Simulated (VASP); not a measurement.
Data:

```
Ag
1.0
    0.00000     2.05057     2.05057
    2.05057     0.00000     2.05057
    2.05057     2.05057     0.00000
Ag
1
Cartesian
  0.00000   0.00000   0.00000
```

Method: r2SCAN meta-GGA, VASP's PBE PAW potentials (set 64) (plane waves; VASP). Settings: 480 eV cut-off, 18×18×18 Γ-centred mesh, first-order Methfessel-Paxton smearing of 0.10 eV, potentials Ag.

Stress in GPa, positive for a compressed cell; the cube axes lie along x, y and z, and the ions stay on their sites.

```
strain                        σxx    σyy    σzz
--------------------------  -----  -----  -----
none                         0.39   0.39   0.39
εxx = +0.5 %, εyy = +0.5 %  -0.70  -0.70  -0.53
εxx = -0.5 %, εyy = -0.5 %   1.56   1.56   1.37
εxx = +1.0 %, εyy = +1.0 %  -1.73  -1.73  -1.38
εxx = -1.0 %, εyy = -1.0 %   2.83   2.83   2.37
εxx = +1.5 %, εyy = +1.5 %  -2.68  -2.68  -2.17
εxx = -1.5 %, εyy = -1.5 %   4.20   4.20   3.42
εxx = +2.0 %, εyy = +2.0 %  -3.57  -3.57  -2.91
εxx = -2.0 %, εyy = -2.0 %   5.65   5.65   4.55
```

Task: Fit C11 and C12 to these rows, and predict the stress for εxx = +3.0 %, εyy = +3.0 %.

Result: Least squares on Δσ_i = −C11 ε_i − C12 (ε_j + ε_k) over all components shown gives C11 = 136 GPa and C12 = 93 GPa, and so σxx, σyy, σzz = -6.50, -6.50, -5.21 GPa. The run gave -5.16, -5.16, -4.28 GPa; the difference holds the non-linear terms and numerical noise.

Left out are shears, moved atoms, failed runs and, from the fit, strains over 2.5 %.

The compound is Ag in the fcc structure.
